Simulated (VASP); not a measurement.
A convergence study with VASP on NiSb (NiAs type): a few settings are varied, all else stays as given below, so the limit is that of these other settings. The cell's lengths are 1 % over those of the tabulated start and one atom is moved, so it is off equilibrium.

```yaml
crystal:
  lattice:
    - [1.98465, -3.43751, 0.00000]
    - [1.98465, 3.43751, 0.00000]
    - [0.00000, 0.00000, 5.18130]
  atoms:
    - { symbol: Ni, position: [0.00000, 0.00000, 0.50000] }
    - { symbol: Ni, position: [0.00000, 0.00000, 0.00000] }
    - { symbol: Sb, position: [0.33333, 0.66667, 0.25000] }
    - { symbol: Sb, position: [0.68193, 0.34860, 0.75000] }
```

Level of theory: PBE GGA, VASP's PBE PAW potentials (set 64) (plane waves; VASP). The last row used: ADDGRID = .TRUE., 500 eV cut-off, 10×10×7 Γ-centred mesh, first-order Methfessel-Paxton smearing of 0.10 eV, potentials Ni Sb.

```
setting                                         E (eV/atom)  pressure (GPa)  largest force (eV/Å)  plane waves
----------------------------------------------  -----------  --------------  --------------------  -----------
ADDGRID = unset, ENCUT = 200, PREC = Low            -4.8647          -34.97                 0.371          468
ADDGRID = unset, ENCUT = 200, PREC = Normal         -4.8645          -34.99                 0.371          468
ADDGRID = .TRUE., ENCUT = 200, PREC = Normal        -4.8645          -34.99                 0.371          468
ADDGRID = .TRUE., ENCUT = 200, PREC = Accurate      -4.8627          -35.20                 0.371          468
ADDGRID = unset, ENCUT = 300, PREC = Low            -5.0775           -0.08                 0.394          855
ADDGRID = unset, ENCUT = 300, PREC = Normal         -5.0773           -0.11                 0.394          855
ADDGRID = .TRUE., ENCUT = 300, PREC = Normal        -5.0773           -0.11                 0.394          855
ADDGRID = .TRUE., ENCUT = 300, PREC = Accurate      -5.0774           -0.10                 0.394          855
ADDGRID = unset, ENCUT = 400, PREC = Low            -5.0740           -0.28                 0.393         1313
ADDGRID = unset, ENCUT = 400, PREC = Normal         -5.0739           -0.30                 0.394         1313
ADDGRID = .TRUE., ENCUT = 400, PREC = Normal        -5.0738           -0.31                 0.394         1313
ADDGRID = .TRUE., ENCUT = 400, PREC = Accurate      -5.0738           -0.31                 0.394         1313
ADDGRID = unset, ENCUT = 500, PREC = Low            -5.0736           -0.09                 0.393         1813
ADDGRID = unset, ENCUT = 500, PREC = Normal         -5.0734           -0.11                 0.394         1813
ADDGRID = .TRUE., ENCUT = 500, PREC = Normal        -5.0734           -0.11                 0.394         1813
ADDGRID = .TRUE., ENCUT = 500, PREC = Accurate      -5.0734           -0.11                 0.394         1813
```

Left out are rungs that failed or repeat a setting and relaxations that didn't move; long series are thinned to 24 rows.

The compound is NiSb in the NiAs type structure. The cell was not relaxed at this level, it is distorted from the ideal structure. The run is not spin-polarised, so no magnetic state was tried.
